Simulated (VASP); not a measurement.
The cell holds one MoSe₂ (2H layered) monolayer, with vacuum along c. Ionisation potential and electron affinity count from the cell's own band edges, surface states included.

```
CELL_PARAMETERS angstrom
      3.32723     0.00000     0.00000
     -1.66361     2.88147     0.00000
      0.00000     0.00000    19.76717
ATOMIC_POSITIONS crystal
  Mo 0.66667 0.33333 0.50000
  Se 0.33333 0.66667 0.58484
  Se 0.33333 0.66667 0.41516
```

The numbers are results of optB88-vdW, VASP's PBE PAW potentials (set 64) (plane waves; VASP 6.6.1), not measurements. Run with 400 eV cut-off, 12×12×1 Γ-centred mesh, Gaussian smearing of 0.050 eV, potentials Mo_sv Se.

### Question
Predict its energy to cut it from the bulk, per area, ionisation potential, electron affinity, band gap (on the k-mesh).

### Answer

| Item | Result |
|---|---|
| energy to cut it from the bulk, per area | 24.6 meV/Å² |
| ionisation potential | 5.60 eV |
| electron affinity | 4.16 eV |
| band gap (on the k-mesh) | 1.43 eV |

The cell is a sheet with vacuum, built from MoSe2 (2H layered).
